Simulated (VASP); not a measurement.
Here is a VASP 6.6.1 calculation.

The input INCAR:

```
SYSTEM = NbTe2
PREC     = Accurate       ! precision mode
ENCUT    = 520            ! plane-wave cutoff, eV
EDIFF    = 1E-6           ! SCF threshold, eV
ISMEAR   = 0              ! smearing method
SIGMA    = 0.1            ! smearing width, eV
LREAL    = .False.        ! projectors in reciprocal space
LASPH    = .True.         ! aspherical terms in the spheres
NELM     = 80             ! most SCF steps
ALGO     = Normal         ! electronic algorithm
ISIF     = 2              ! what is computed and relaxed
LWAVE    = .False.        ! write WAVECAR
LCHARG   = .False.        ! write CHGCAR
LDIPOL   = .True.       
IDIPOL   = 3            
DIPOL    = 0.5 0.5 0.500
GGA      = PE             ! functional
IVDW     = 12             ! dispersion correction
NBANDS   = 20             ! bands
```

KPOINTS

```
regular mesh
0
Gamma
  6 6 1
  0 0 0
```

File POSCAR:

```
NbTe2
1.0
    4.0994534400      0.0000000000      0.0000000000
   -2.0497267200      3.5502308207      0.0000000000
    0.0000000000      0.0000000000     32.0000000000
Nb Te
1 2
Direct
    0.0000000000      0.0000000000      0.5000000000
    0.3333333333      0.6666666667      0.5543280747
    0.6666666667      0.3333333333      0.4456719253
```

Potentials or basis: VASP PAW PBE potentials, release 64 (Nb_sv, Te).

Run with:

```bash
$ cat potpaw_PBE.64/Nb_sv/POTCAR potpaw_PBE.64/Te/POTCAR > POTCAR
$ mpirun -np 1 vasp_std > vasp.out
```

Task: Estimate the band gap on the k mesh.

Result: None (metal or under the smearing width).

Task: Estimate the dispersion energy per atom.

Result: -0.313 eV.

Forces in eV/Å, atoms in the order of the input:
```
Nb   0.000  0.000  0.000
Te   0.000  0.000 -0.726
Te   0.000  0.000  0.726
```

The run has no spin-orbit coupling, so splittings on Te are missing.

Time and hardware: the PBE+D3(BJ) single point behind this (3 atoms in its input) needed 60 s (wall time) on one MPI rank of Intel Xeon 6975P-C (Granite Rapids). The host was shared with other jobs.
